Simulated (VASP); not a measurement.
These are PBEsol GGA, VASP's PBE PAW potentials (set 64) (plane waves; VASP) values and carry that method's errors.

Input for VASP

INCAR:
```
SIGMA=0.1   ! width (eV)
NELM=100   ! most electronic steps
PREC=Accurate
ISIF=3   ! ions, shape and volume
IBRION=2   ! conjugate gradients
PSTRESS=100   ! kbar
LREAL=.FALSE.   ! projection in real space or not
EDIFF=1E-6
NSW=40
LASPH=.TRUE.
LMAXMIX=4
ENCUT=500
ISMEAR=1   ! Methfessel-Paxton
SYSTEM=Rb
EDIFFG=-0.02   ! ionic stop
LWAVE=.FALSE.
ALGO=Normal
GGA=PS   ! PBEsol
LCHARG=.FALSE.
```

File KPOINTS:
```
K-points
0
gamma
  11 11 11
```

POSCAR:
```
Rb
1
   -2.2820316415     2.2820316415     2.2820316415
    2.2820316415    -2.2820316415     2.2820316415
    2.2820316415     2.2820316415    -2.2820316415
Rb
1
Direct
  0.0000000000   0.0000000000   0.0000000000
```

POTCAR, in this order: Rb_sv (PBE.64 set). Program: vasp_std.

The resulting files:

**OUTCAR**
```
 ion  position               nearest neighbor table
   1  0.000  0.000  0.000-
  LATTYP: Found a body centered cubic cell.
 ALAT       =     4.5640632830
 Subroutine PRICEL returns:
 Original cell was already a primitive cell.
 Subroutine GETGRP returns: Found 48 space group operations
The static configuration has the point symmetry O_h .
The dynamic configuration has the point symmetry O_h .
 Subroutine INISYM returns: Found 48 space group operations
 Subroutine IBZKPT returns following result:
 Found     56 irreducible k-points:

 Following reciprocal coordinates:
            Coordinates               Weight
  0.000000  0.000000  0.000000      1.000000
  0.090909  0.000000  0.000000     12.000000
  0.181818  0.000000  0.000000     12.000000
  0.272727  0.000000  0.000000     12.000000
  0.363636  0.000000  0.000000     12.000000
  0.454545  0.000000  0.000000     12.000000
  0.090909  0.090909  0.000000     24.000000
  0.181818  0.090909  0.000000     48.000000
  0.272727  0.090909  0.000000     48.000000
  0.363636  0.090909  0.000000     48.000000
  0.454545  0.090909  0.000000     24.000000
  0.181818  0.181818  0.000000     24.000000
  0.272727  0.181818  0.000000     48.000000
  0.363636  0.181818  0.000000     48.000000
  0.272727  0.272727  0.000000     24.000000
  0.363636  0.272727  0.000000     24.000000
  0.090909  0.090909  0.090909      8.000000
  0.181818  0.090909  0.090909     24.000000
  0.272727  0.090909  0.090909     24.000000
  0.363636  0.090909  0.090909     24.000000
 -0.090909  0.090909  0.090909      6.000000
  0.181818  0.181818  0.090909     24.000000
  0.272727  0.181818  0.090909     48.000000
  0.363636  0.181818  0.090909     24.000000
 -0.181818  0.181818  0.090909     24.000000
...
```

**OSZICAR**
```
       N       E                     dE             d eps       ncg     rms          rms(c)
DAV:   1     0.381890409592E+02    0.38189E+02   -0.38812E+03   896   0.877E+02
DAV:   2     0.737257143160E+00   -0.37452E+02   -0.36845E+02  1064   0.140E+02
DAV:   3    -0.618192882343E+00   -0.13555E+01   -0.13501E+01  1208   0.312E+01
DAV:   4    -0.647250842741E+00   -0.29058E-01   -0.29067E-01  1416   0.365E+00
DAV:   5    -0.647405622185E+00   -0.15478E-03   -0.15478E-03  1272   0.202E-01    0.262E+00
DAV:   6    -0.638693274116E+00    0.87123E-02   -0.13689E-02  1160   0.801E-01    0.168E+00
DAV:   7    -0.637224771611E+00    0.14685E-02   -0.20122E-02  1048   0.100E+00    0.234E-01
DAV:   8    -0.637188682549E+00    0.36089E-04   -0.16247E-03  1200   0.358E-01    0.237E-02
DAV:   9    -0.637192267797E+00   -0.35852E-05   -0.17829E-05  1320   0.387E-02    0.108E-02
DAV:  10    -0.637192771932E+00   -0.50413E-06   -0.19905E-06  1224   0.136E-02
   1 F= 0.23297857E+01 E0= 0.23299084E+01  d E =0.232979E+01
       N       E                     dE             d eps       ncg     rms          rms(c)
DAV:   1    -0.333213628851E+01   -0.26949E+01   -0.71904E+01  1000   0.661E+01    0.849E+00
DAV:   2    -0.634365324562E+00    0.26978E+01   -0.49730E+00   952   0.175E+01    0.369E+00
DAV:   3    -0.171258727881E+00    0.46311E+00   -0.35882E+00  1352   0.117E+01    0.720E-01
DAV:   4    -0.186903702400E+00   -0.15645E-01   -0.25262E-02   976   0.170E+00    0.471E-01
DAV:   5    -0.209998626316E+00   -0.23095E-01   -0.42950E-02  1256   0.210E+00    0.317E-01
DAV:   6    -0.210264186226E+00   -0.26556E-03   -0.26415E-04  1152   0.195E-01    0.358E-01
DAV:   7    -0.210028156907E+00    0.23603E-03   -0.94405E-04  1264   0.259E-01    0.371E-02
DAV:   8    -0.210147304223E+00   -0.11915E-03   -0.15537E-04  1360   0.132E-01    0.118E-02
DAV:   9    -0.210147073553E+00    0.23067E-06   -0.73153E-07   864   0.855E-03
   2 F= 0.21662587E+01 E0= 0.21667257E+01  d E =-.163527E+00
       N       E                     dE             d eps       ncg     rms          rms(c)
DAV:   1    -0.200228414395E+00    0.99189E-02   -0.30619E-02   968   0.134E+00    0.178E-01
DAV:   2    -0.199195213082E+00    0.10332E-02   -0.25338E-03   976   0.459E-01    0.810E-02
DAV:   3    -0.198926483076E+00    0.26873E-03   -0.15274E-03  1360   0.254E-01    0.189E-02
DAV:   4    -0.198934866390E+00   -0.83833E-05   -0.18337E-05   936   0.455E-02    0.995E-03
DAV:   5    -0.198945411997E+00   -0.10546E-04   -0.12077E-05  1248   0.346E-02    0.623E-03
DAV:   6    -0.198945078913E+00    0.33308E-06   -0.18474E-06   912   0.154E-02
   3 F= 0.21661381E+01 E0= 0.21666280E+01  d E =-.163648E+00
```

OUTCAR:
```
------------------------ aborting loop because EDIFF is reached ----------------------------------------
  FORCE on cell =-STRESS in cart. coord.  units (eV):
  Direction    XX          YY          ZZ          XY          YZ          ZX
  --------------------------------------------------------------------------------------
  Total        2.3490421      2.3490421      2.3490421     -0.0000000      0.0000000      0.0000000
  in kB       99.3217531     99.3217531     99.3217531     -0.0000000      0.0000000      0.0000000
  external PRESSURE =      -0.6782469 kB  Pullay stress =     100.0000000 kB
  volume of cell :       37.89
      direct lattice vectors                 reciprocal lattice vectors
    -2.115918825  2.115918825  2.115918825     0.000000000  0.236303961  0.236303961
     2.115918825 -2.115918825  2.115918825     0.236303961  0.000000000  0.236303961
     2.115918825  2.115918825 -2.115918825     0.236303961  0.236303961  0.000000000
 POSITION                                       TOTAL-FORCE (eV/Angst)
 -----------------------------------------------------------------------------------
      0.00000      0.00000     -0.00000        -0.000000      0.000000      0.000000
 -----------------------------------------------------------------------------------
    total drift:                               -0.000000      0.000000     -0.000000
  FREE ENERGIE OF THE ION-ELECTRON SYSTEM (eV)
  ---------------------------------------------------
  free  energy   TOTEN  =        -0.1989450789 eV

  energy  without entropy=       -0.1974753078  energy(sigma->0) =       -0.19845516
  enthalpy is  TOTEN    =         2.1661380820 eV   P V=        2.3650831609

 reached required accuracy - stopping structural energy minimisation
```
(Selected blocks of OUTCAR.)

File CONTCAR:
```
Rb
   1.00000000000000
    -2.1159188245858460    2.1159188245858460    2.1159188245858460
     2.1159188245858460   -2.1159188245858460    2.1159188245858460
     2.1159188245858460    2.1159188245858460   -2.1159188245858460
  Rb
     1
Direct
     0.0000000000000000    0.0000000000000000    0.0000000000000000
```

Energy and stress use the plane-wave basis of the starting cell.

The compound is Rb in the bcc structure. This run relaxes it under an external pressure of 10 GPa. Symmetry was kept, so distortions that lower it aren't found.
